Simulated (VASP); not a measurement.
Li$_{2}$Se (antifluorite):

```
Li2Se
1.0
    0.00000     3.00000     3.00000
    3.00000     0.00000     3.00000
    3.00000     3.00000     0.00000
Li Se
2 1
Direct
  0.25000   0.25000   0.25000
  0.75000   0.75000   0.75000
  0.00000   0.00000   0.00000
```

The lowest empty band near X, direction across the valley's axis, from PBE with spin-orbit coupling in VASP (PAW); its two spin partners are averaged. The gap over the points computed is 2.85 eV, and the next band on that side lies 3.21 eV away at the edge.

Settings: 520 eV cut-off, 7×7×7 Γ-centred mesh, Gaussian smearing of 0.050 eV, potentials Li_sv Se.

```csv
distance from the edge in k (1/Å),distance in energy (meV)
0.018,4.0
0.025,7.6
0.035,14.8
0.050,30.2
0.070,59.0
```

Question: Fit E(1 + αE) = ħ²k²/2m* (ħ²/2m0 = 3.810 eV Å²) and predict the row at 0.095 1/Å.

Answer: The rows don't resolve α, so a parabola serves: the electron mass is m* = 0.316 m0, and so 108.8 meV. The run gave 108.0 meV, -0.8 meV from the fit.

Left out are points under 3 meV from the edge, since the levels carry 0.1 meV, and points farther than half the way to the next band.

The compound is Li2Se in the antifluorite structure. The cell was not relaxed at this level.
